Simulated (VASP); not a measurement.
Calculation: PBE GGA, VASP's PBE PAW potentials (set 64) (plane waves; VASP).

VASP ran on this input.

### KPOINTS
```
Automatic mesh
0
gamma
9 9 9
0 0 0
```

INCAR:
```
SYSTEM = FeO
PREC = Accurate; ENCUT = 400; LREAL = .False.
LASPH = .True.
EDIFF = 1E-6; NELM = 100; ALGO = Normal
LMAXMIX = 4
ISMEAR = 0; SIGMA = 0.2
GGA = PE
ISPIN = 2
ISIF = 2
LWAVE = .False.; LCHARG = .False.; LORBIT = 11
```

**POSCAR**
```
FeO
1
    0.0000000000     2.1491170000     2.1491170000
    2.1491170000     0.0000000000     2.1491170000
    2.1491170000     2.1491170000     0.0000000000
Fe O
1 1
Direct
  0.0000000000   0.0000000000   0.0000000000
  0.5000000000   0.5000000000   0.5000000000
```

POTCAR, in this order: Fe O (PBE.64 set). Program: vasp_std. The INCAR's line for the spin-polarised start is left out here.

The run wrote:

OUTCAR:
```
 ion  position               nearest neighbor table
   1  0.000  0.000  0.000-   2 2.15   2 2.15   2 2.15   2 2.15   2 2.15   2 2.15
   2  0.500  0.500  0.500-   1 2.15   1 2.15   1 2.15   1 2.15   1 2.15   1 2.15
  LATTYP: Found a face centered cubic cell.
 ALAT       =     4.2982340000
 Subroutine PRICEL returns:
 Original cell was already a primitive cell.
 Subroutine GETGRP returns: Found 48 space group operations
The static configuration has the point symmetry O_h .
The dynamic configuration has the point symmetry O_h .
The overall configuration has the point symmetry O_h .
 Subroutine INISYM returns: Found 48 space group operations
 Subroutine IBZKPT returns following result:
 Found     35 irreducible k-points:

 Following reciprocal coordinates:
            Coordinates               Weight
  0.000000  0.000000  0.000000      1.000000
  0.111111  0.000000  0.000000      8.000000
  0.222222  0.000000  0.000000      8.000000
  0.333333  0.000000  0.000000      8.000000
  0.444444  0.000000  0.000000      8.000000
  0.111111  0.111111  0.000000      6.000000
  0.222222  0.111111  0.000000     24.000000
  0.333333  0.111111  0.000000     24.000000
...
```

OSZICAR:
```
       N       E                     dE             d eps       ncg     rms          rms(c)
DAV:   1     0.649431507235E+02    0.64943E+02   -0.65077E+03  1934   0.109E+03
DAV:   2    -0.134032524159E+02   -0.78346E+02   -0.67946E+02  1950   0.230E+02
DAV:   3    -0.176622207585E+02   -0.42590E+01   -0.41532E+01  2080   0.629E+01
DAV:   4    -0.177022060886E+02   -0.39985E-01   -0.39972E-01  2000   0.600E+00
DAV:   5    -0.177026234164E+02   -0.41733E-03   -0.41733E-03  2095   0.639E-01    0.159E+01
DAV:   6    -0.155895778271E+02    0.21130E+01   -0.20969E+01  2243   0.753E+01    0.188E+01
DAV:   7    -0.149802281441E+02    0.60935E+00   -0.38063E+00  2321   0.454E+01    0.933E+00
DAV:   8    -0.149786017069E+02    0.16264E-02   -0.19735E-01  2131   0.597E+00    0.542E+00
DAV:   9    -0.149578142401E+02    0.20787E-01   -0.92200E-02  2837   0.588E+00    0.122E+00
DAV:  10    -0.149579223225E+02   -0.10808E-03   -0.23927E-02  2567   0.369E+00    0.222E-01
DAV:  11    -0.149581135340E+02   -0.19121E-03   -0.35621E-03  2480   0.765E-01    0.723E-02
DAV:  12    -0.149581372332E+02   -0.23699E-04   -0.81731E-05  1885   0.936E-02    0.507E-02
DAV:  13    -0.149581512782E+02   -0.14045E-04   -0.48707E-05  2577   0.106E-01    0.190E-02
DAV:  14    -0.149581539151E+02   -0.26369E-05   -0.56909E-06  1860   0.256E-02    0.816E-03
DAV:  15    -0.149581536925E+02    0.22267E-06   -0.37523E-07   930   0.635E-03
   1 F= -.14958154E+02 E0= -.14944967E+02  d E =-.263742E-01  mag=     3.9998
```

### OUTCAR
```
------------------------ aborting loop because EDIFF is reached ----------------------------------------
  FORCE on cell =-STRESS in cart. coord.  units (eV):
  Direction    XX          YY          ZZ          XY          YZ          ZX
  --------------------------------------------------------------------------------------
  Total       -0.4787210     -0.4787210     -0.4787210      0.0000000      0.0000000     -0.0000000
  in kB      -38.6351727    -38.6351727    -38.6351727      0.0000000      0.0000000     -0.0000000
  external PRESSURE =     -38.6351727 kB  Pullay stress =       0.0000000 kB
  volume of cell :       19.85
      direct lattice vectors                 reciprocal lattice vectors
     0.000000000  2.149117000  2.149117000    -0.232653690  0.232653690  0.232653690
     2.149117000  0.000000000  2.149117000     0.232653690 -0.232653690  0.232653690
     2.149117000  2.149117000  0.000000000     0.232653690  0.232653690 -0.232653690
 POSITION                                       TOTAL-FORCE (eV/Angst)
 -----------------------------------------------------------------------------------
      0.00000      0.00000      0.00000         0.000000      0.000000     -0.000000
      2.14912      2.14912      2.14912        -0.000000     -0.000000      0.000000
 -----------------------------------------------------------------------------------
    total drift:                                0.000000      0.000000      0.000000
  FREE ENERGIE OF THE ION-ELECTRON SYSTEM (eV)
  ---------------------------------------------------
  free  energy   TOTEN  =       -14.9581536925 eV

  energy  without entropy=      -14.9317795354  energy(sigma->0) =      -14.94496661

 total charge

# of ion       s       p       d       tot
------------------------------------------
    1        0.290   0.364   6.091   6.744
    2        1.582   3.456   0.000   5.038
--------------------------------------------------
tot          1.871   3.820   6.091  11.782

 magnetization (x)

# of ion       s       p       d       tot
------------------------------------------
    1        0.027   0.021   3.569   3.617
    2        0.031   0.273   0.000   0.304
--------------------------------------------------
tot          0.058   0.295   3.569   3.921
```
(Selected blocks of OUTCAR.)

At this cut-off the stress carries a Pulay error, which pulls relaxed volumes low. The run has a spin-polarised start. Other spin orders were not tried in this run.

The structure comes from a computed database's FeO entry; how it stands against other phases isn't given here. The cell was not relaxed at this level.
